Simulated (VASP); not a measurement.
Computed with PBEsol GGA, VASP's PBE PAW potentials (set 64) (plane waves; VASP 6.6.1).

VASP ran on this input.

**KPOINTS**
```
K-points
0
Gamma
12 12 12
```

**INCAR**
```
ALGO  =  Normal
EDIFF  =  1E-7
ENCUT  =  400
GGA  =  PS
ISIF  =  2
ISMEAR  =  -5
ISPIN  =  2
LASPH  =  .TRUE.
LCHARG  =  .TRUE.
LMAXMIX  =  4
LORBIT  =  11
LREAL  =  .FALSE.
LWAVE  =  .FALSE.
MAGMOM  =  3.1 -0.2
NEDOS  =  601
NELM  =  100
PREC  =  Accurate
SYSTEM  =  CrSb
```

POSCAR:
```
CrSb
1
    0.0000000000     3.0078886407     3.0078886407
    3.0078886407    -0.0000000000     3.0078886407
    3.0078886407     3.0078886407     0.0000000000
Cr Sb
1 1
Direct
  0.0000000000   0.0000000000   0.0000000000
  0.2500000000   0.2500000000   0.2500000000
```

POTCAR, in this order: Cr_pv Sb (PBE.64 set). Program: vasp_std.

What VASP printed:

OSZICAR:
```
       N       E                     dE             d eps       ncg     rms          rms(c)
DAV:   1     0.673111390056E+02    0.67311E+02   -0.78134E+03  4744   0.922E+02
DAV:   2    -0.114323975504E+02   -0.78744E+02   -0.74930E+02  3864   0.240E+02
DAV:   3    -0.143531475912E+02   -0.29208E+01   -0.28828E+01  4687   0.503E+01
DAV:   4    -0.144086200698E+02   -0.55472E-01   -0.55344E-01  4795   0.671E+00
DAV:   5    -0.144101753880E+02   -0.15553E-02   -0.15537E-02  5109   0.944E-01    0.102E+01
DAV:   6    -0.150159907578E+02   -0.60582E+00   -0.18040E+01  3965   0.490E+01    0.147E+01
DAV:   7    -0.132335261728E+02    0.17825E+01   -0.88088E+00  3867   0.374E+01    0.436E+00
DAV:   8    -0.132643324128E+02   -0.30806E-01   -0.29403E-01  3859   0.414E+00    0.150E+00
DAV:   9    -0.132659105758E+02   -0.15782E-02   -0.10733E-01  4352   0.268E+00    0.698E-01
DAV:  10    -0.132635785710E+02    0.23320E-02   -0.14042E-02  4162   0.141E+00    0.385E-01
DAV:  11    -0.132641047873E+02   -0.52622E-03   -0.12395E-03  4503   0.295E-01    0.195E-01
DAV:  12    -0.132643965995E+02   -0.29181E-03   -0.86700E-04  4358   0.236E-01    0.105E-01
DAV:  13    -0.132644067965E+02   -0.10197E-04   -0.53807E-05  4182   0.608E-02    0.818E-02
DAV:  14    -0.132644071913E+02   -0.39478E-06   -0.35641E-05  4234   0.577E-02    0.339E-02
DAV:  15    -0.132644081752E+02   -0.98395E-06   -0.56206E-06  4591   0.233E-02    0.103E-02
DAV:  16    -0.132644084222E+02   -0.24705E-06   -0.64061E-07  4548   0.662E-03    0.172E-03
DAV:  17    -0.132644085222E+02   -0.99972E-07   -0.15815E-07  2928   0.313E-03
   1 F= -.13264409E+02 E0= -.13264409E+02  d E =0.000000E+00  mag=     3.0000
```

File OUTCAR:
```
------------------------ aborting loop because EDIFF is reached ----------------------------------------
  FORCE on cell =-STRESS in cart. coord.  units (eV):
  Direction    XX          YY          ZZ          XY          YZ          ZX
  --------------------------------------------------------------------------------------
  Total        0.0005995      0.0005995      0.0005995      0.0000000      0.0000000     -0.0000000
  in kB        0.0176490      0.0176490      0.0176490      0.0000000      0.0000000     -0.0000000
  external PRESSURE =       0.0176490 kB  Pullay stress =       0.0000000 kB
  volume of cell :       54.43
      direct lattice vectors                 reciprocal lattice vectors
     0.000000000  3.007888641  3.007888641    -0.166229558  0.166229558  0.166229558
     3.007888641  0.000000000  3.007888641     0.166229558 -0.166229558  0.166229558
     3.007888641  3.007888641  0.000000000     0.166229558  0.166229558 -0.166229558
 POSITION                                       TOTAL-FORCE (eV/Angst)
 -----------------------------------------------------------------------------------
      0.00000      0.00000      0.00000        -0.000000     -0.000000     -0.000000
      1.50394      1.50394      1.50394         0.000000      0.000000      0.000000
 -----------------------------------------------------------------------------------
    total drift:                                0.000001      0.000001      0.000001
  FREE ENERGIE OF THE ION-ELECTRON SYSTEM (eV)
  ---------------------------------------------------
  free  energy   TOTEN  =       -13.2644085222 eV

  energy  without entropy=      -13.2644085222  energy(sigma->0) =      -13.26440852

 total charge

# of ion       s       p       d       tot
------------------------------------------
    1        0.312   6.181   4.154  10.647
    2        1.136   1.392   0.032   2.559
--------------------------------------------------
tot          1.448   7.573   4.186  13.206

 magnetization (x)

# of ion       s       p       d       tot
------------------------------------------
    1        0.046  -0.001   3.081   3.127
    2       -0.021  -0.248   0.022  -0.247
--------------------------------------------------
tot          0.025  -0.249   3.103   2.879
```
(Selected blocks of OUTCAR.)

For a metal the tetrahedron method with Blöchl corrections gives inexact stress and forces.

The structure was generated: CrSb was put into the zinc blende type (F-43m), which need not be its known phase. It was relaxed first, which changed the volume by -18 %.
